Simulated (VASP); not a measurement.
Input of a VASP 6.6.1 run:

The input INCAR:

```
ALGO = Fast
EDIFF = 1E-4
EDIFFG = -0.08
ENCUT = 520
GGA = PE
IBRION = 2
ISIF = 3
ISMEAR = 0
LASPH = True
LCHARG = False
LREAL = False
LWAVE = False
NELM = 60
NSW = 24
PREC = Normal
SIGMA = 0.15
```

File KPOINTS:

```
k-points
0
Gamma
  6 6 3
```

Contents of POSCAR:

```
GeB2C2
1.0
    3.4458075800      0.0000000000      0.0000000000
   -1.7229037900      2.9841569000      0.0000000000
    0.0000000000      0.0000000000      6.0213078600
Ge B C
1 2 2
Direct
    0.0000000000      0.0000000000      0.0000000000
    0.6666666700      0.3333333300      0.3760832000
    0.3333333300      0.6666666700      0.6239168000
    0.6666666700      0.3333333300      0.7193709000
    0.3333333300      0.6666666700      0.2806291000
```

Potentials or basis: VASP PAW PBE potentials, release 64 (Ge_d, B, C).

Command:

```bash
$ cat potpaw_PBE.64/Ge_d/POTCAR potpaw_PBE.64/B/POTCAR potpaw_PBE.64/C/POTCAR > POTCAR
$ mpirun -np 1 vasp_std > vasp.out
```

(1) Estimate the band gap on the k mesh.

(2) Estimate the relaxed volume.

(3) Predict the relaxed cell.

Answers

(1) none (metal or under the smearing width).

(2) 9.53 Å³/atom.

(3) a = 2.753 Å, b = 2.753 Å, c = 7.262 Å, α = 90.00°, β = 90.00°, γ = 120.00°.

Caveat: the volume moved by over 15 % at a fixed basis, so the end points are rough.

The PBE cell relaxation behind this (5 atoms in its input) took 68 s of wall time on one MPI rank of Intel Xeon 6975P-C (Granite Rapids). The host was shared with other jobs.
